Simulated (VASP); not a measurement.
Write the native input for VASP 6.6.1 that does the following.

```yaml
Task: density of states
Functional: PBE
Potentials_or_basis: VASP PAW PBE potentials, release 64 (Cu, F, H)
Cutoff: 520 eV
k_mesh: 8 × 8 × 5
Occupations: fermi-dirac, width 0.1 eV
Spin: no spin polarisation
Dipole_correction: no
k_mesh_for_the_DOS: 12 × 12 × 8
Occupations_for_the_DOS: tetrahedron
Further_INCAR_settings: ALGO = Fast; EDIFF = 1e-06
```

CuH2F2:

```
Cu F H
1.0
     3.23188    0.00000    0.00000
    -1.61594    2.79889    0.00000
     0.00000    0.00000    4.87094
Cu F H
1 2 2
Cartesian
  0.0000 0.0000 0.0000
  -0.0002 1.8660 3.8023
  1.6161 0.9329 1.0687
  0.1142 1.8000 2.8276
  1.5017 0.9989 2.0434
```

The cell was built by a generator and needn't be a form met in nature.

One way to write it, as run:

POSCAR

```
CuH2F2
1.0
    3.2318814600      0.0000000000      0.0000000000
   -1.6159412300      2.7988919400      0.0000000000
    0.0000000000      0.0000000000      4.8709436300
Cu F H
1 2 2
Direct
    0.0000000000      0.0000000000      0.0000000000
    0.3333000000      0.6667000000      0.7806000000
    0.6667000000      0.3333000000      0.2194000000
    0.3569000000      0.6431000000      0.5805000000
    0.6431000000      0.3569000000      0.4195000000
```

INCAR.step1

```
  PREC = Accurate
  ENCUT = 520
  EDIFF = 1E-6
  ISMEAR = -1
  SIGMA = 0.1
  LREAL = F
  LASPH = T
  NELM = 100
  ALGO = Fast
  ISIF = 2
  LWAVE = F
  LCHARG = T
  LMAXMIX = 4
  GGA = PE
  NBANDS = 22
```

KPOINTS.step1

```
Automatic mesh
0
Gamma
  8 8 5
```

INCAR.step2

```
  PREC = Accurate
  ENCUT = 520
  EDIFF = 1E-6
  ISMEAR = -5
  SIGMA = 0.1
  LREAL = F
  LASPH = T
  NELM = 100
  ALGO = Fast
  ISIF = 2
  LWAVE = F
  LCHARG = F
  LMAXMIX = 4
  GGA = PE
  LORBIT = 11
  NEDOS = 2001
  ICHARG = 11
```

KPOINTS.step2

```
Automatic mesh
0
Gamma
  12 12 8
```

Potentials or basis: VASP PAW PBE potentials, release 64 (Cu, F, H).

Launch:

```sh
$ cat potpaw_PBE.64/Cu/POTCAR potpaw_PBE.64/F/POTCAR potpaw_PBE.64/H/POTCAR > POTCAR
$ cp INCAR.step1 INCAR
$ cp KPOINTS.step1 KPOINTS
$ mpirun -np 1 vasp_std > vasp.out
$ cp INCAR.step2 INCAR
$ cp KPOINTS.step2 KPOINTS
$ mpirun -np 1 vasp_std > vasp.out
```

It gave:

```json
{
 "Valence electrons inside the program's atomic spheres": "Cu 9.89; F 6.15; H 0.65"
}
```

Caveat: an odd number of electrons without spin polarisation forces a metal; a magnetic or distorted state may lie lower; the run has no spin polarisation; semilocal functionals often make such compounds metallic where correlation or magnetic order opens a gap, which also shifts bond lengths.

Run time: 2 min on 1 thread of Intel(R) Xeon(R) Platinum 8488C (Sapphire Rapids), with other jobs on the host, peak memory 0.34 GiB.
